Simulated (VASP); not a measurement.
Level of theory: r2SCAN+rVV10, VASP's PBE PAW potentials (set 64) (plane waves; VASP).

The input files of a VASP run:

INCAR:
```
ALGO=Normal
BPARAM=11.95
CPARAM=0.0093
EDIFF=1E-7
ENCUT=520
ISIF=2
ISMEAR=1
LASPH=.TRUE.
LCHARG=.FALSE.
LMAXMIX=4
LMIXTAU=.TRUE.
LREAL=.FALSE.
LUSE_VDW=.TRUE.
LWAVE=.FALSE.
METAGGA=R2SCAN
NELM=100
PREC=Accurate
SIGMA=0.1
SYSTEM=TiN
```

File KPOINTS:
```
Regular mesh
0
G
15 15 15
```

**POSCAR**
```
TiN
1
    0.0000000000     2.1160970209     2.1160970209
    2.1160970209     0.0000000000     2.1160970209
    2.1160970209     2.1160970209     0.0000000000
Ti N
1 1
Direct
  0.0000000000   0.0000000000   0.0000000000
  0.5000000000   0.5000000000   0.5000000000
```

POTCAR, in this order: Ti_sv N (PBE.64 set). Program: vasp_std.

**Question.** What will the output report for the number of irreducible k-points (NKPTS), largest plane-wave count, number of space-group operations, FFT grid (NGX, NGY, NGZ)?

**Answer.** 
The number of irreducible k-points (NKPTS) is 120, the largest plane-wave count is 533 and the number of space-group operations is 48. The FFT grid (NGX, NGY, NGZ) is 24 × 24 × 24.

The compound is TiN in the rock salt structure. It was relaxed first. The electron count is odd and the run is not spin-polarised, which forces a metal.
